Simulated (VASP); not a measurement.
Calculation: PBE GGA, VASP's PBE PAW potentials (set 64) (plane waves; VASP).

A VASP calculation is set up with these files.

INCAR:
```
# general
SYSTEM=BN
PREC  =Accurate
ENCUT =600
LREAL =.False.
LASPH =.True.

# electronic loop
EDIFF =1E-7
NELM  =100
ALGO  =Normal

# smearing
ISMEAR=0
SIGMA =0.05

# functional
GGA   =PE

# ions
ISIF  =2

# output
LWAVE =.False.
LCHARG=.False.
```

File POSCAR:
```
BN
1
    0.0000000000     1.8489719890     1.8489719890
    1.8127176363     0.0000000000     1.8489719890
    1.8127176363     1.8489719890     0.0000000000
B N
1 1
Direct
  0.0000000000   0.0000000000   0.0000000000
  0.2500000000   0.2500000000   0.2500000000
```

**KPOINTS**
```
Automatic mesh
0
Gamma
12 12 12
0 0 0
```

POTCAR, in this order: B N (PBE.64 set). Program: vasp_std.

What VASP printed:

OSZICAR:
```
       N       E                     dE             d eps       ncg     rms          rms(c)
DAV:   1     0.132651936256E+02    0.13265E+02   -0.55757E+03  2656   0.110E+03
DAV:   2    -0.180624866864E+02   -0.31328E+02   -0.30666E+02  3648   0.203E+02
DAV:   3    -0.183223818730E+02   -0.25990E+00   -0.25990E+00  3096   0.215E+01
DAV:   4    -0.183226428796E+02   -0.26101E-03   -0.26101E-03  3632   0.629E-01
DAV:   5    -0.183226429956E+02   -0.11604E-06   -0.11604E-06  2928   0.979E-03    0.642E+00
DAV:   6    -0.174996610173E+02    0.82298E+00   -0.35172E+00  3600   0.142E+01    0.310E+00
DAV:   7    -0.174408601459E+02    0.58801E-01   -0.71700E-02  3392   0.275E+00    0.183E+00
DAV:   8    -0.174277966732E+02    0.13063E-01   -0.39150E-02  3184   0.181E+00    0.167E-01
DAV:   9    -0.174279845598E+02   -0.18789E-03   -0.61832E-04  2768   0.260E-01    0.714E-02
DAV:  10    -0.174280661653E+02   -0.81606E-04   -0.14506E-04  3816   0.128E-01    0.150E-02
DAV:  11    -0.174280713865E+02   -0.52212E-05   -0.89983E-06  3056   0.296E-02    0.703E-03
DAV:  12    -0.174280713659E+02    0.20661E-07   -0.16406E-06  3248   0.111E-02    0.472E-04
DAV:  13    -0.174280713844E+02   -0.18493E-07   -0.30377E-08  1352   0.202E-03
   1 F= -.17428071E+02 E0= -.17428071E+02  d E =-.242565E-21
```

### OUTCAR
```
------------------------ aborting loop because EDIFF is reached ----------------------------------------
  FORCE on cell =-STRESS in cart. coord.  units (eV):
  Direction    XX          YY          ZZ          XY          YZ          ZX
  --------------------------------------------------------------------------------------
  Total       -0.5003307     -1.3764591     -1.3764591     -0.0000000      0.0000000     -0.0000000
  in kB      -64.6765606   -177.9316010   -177.9316010     -0.0000000      0.0000000     -0.0000000
  external PRESSURE =    -140.1799209 kB  Pullay stress =       0.0000000 kB
  volume of cell :       12.39
      direct lattice vectors                 reciprocal lattice vectors
     0.000000000  1.848971989  1.848971989    -0.275828949  0.270420538  0.270420538
     1.812717636  0.000000000  1.848971989     0.275828949 -0.270420538  0.270420538
     1.812717636  1.848971989  0.000000000     0.275828949  0.270420538 -0.270420538
  FREE ENERGIE OF THE ION-ELECTRON SYSTEM (eV)
  ---------------------------------------------------
  free  energy   TOTEN  =       -17.4280713844 eV

  energy  without entropy=      -17.4280713844  energy(sigma->0) =      -17.42807138
```
(Selected blocks of OUTCAR.)

### OUTCAR
```
 val. band max:        6.9428941428   @ k =   0.0000   0.0000   0.0000

 cond. band min:      11.0149428333   @ k =   0.0000   0.5000   0.5000


 Fermi energy:         7.2541334180

 k-point     1 :       0.0000    0.0000    0.0000
  band No.  band energies     occupation
      1     -12.8719      2.00000
      2       6.7597      2.00000
      3       6.7597      2.00000
      4       6.9429      2.00000
      5      15.3217      0.00000
      6      15.4603      0.00000
      7      15.4603      0.00000
      8      16.3939      0.00000

 k-point     2 :       0.0833    0.0000    0.0000
  band No.  band energies     occupation
      1     -12.7094      2.00000
      2       5.9288      2.00000
      3       6.5813      2.00000
      4       6.7254      2.00000
      5      15.4802      0.00000
      6      15.6892      0.00000
      7      15.7162      0.00000
      8      17.0118      0.00000

 k-point     3 :       0.1667   -0.0000   -0.0000
  band No.  band energies     occupation
      1     -12.2287      2.00000
      2       3.9055      2.00000
      3       6.1460      2.00000
      4       6.3190      2.00000
      5      15.7015      0.00000
      6      16.2874      0.00000
      7      16.3048      0.00000
      8      18.3949      0.00000

 k-point     4 :       0.2500   -0.0000   -0.0000
  band No.  band energies     occupation
      1     -11.4542      2.00000
      2       1.5294      2.00000
      3       5.6409      2.00000
      4       5.8547      2.00000
      5      15.9149      0.00000
      6      16.8543      0.00000
      7      16.9164      0.00000
      8      19.7677      0.00000

 k-point     5 :       0.3333   -0.0000   -0.0000
  band No.  band energies     occupation
      1     -10.4510      2.00000
      2      -0.7641      2.00000
      3       5.2079      2.00000
      4       5.4587      2.00000
      5      16.0964      0.00000
      6      17.1245      0.00000
      7      17.2984      0.00000
...
```

The compound is BN in the zinc blende structure. This cell was strained or had an atom moved on purpose.
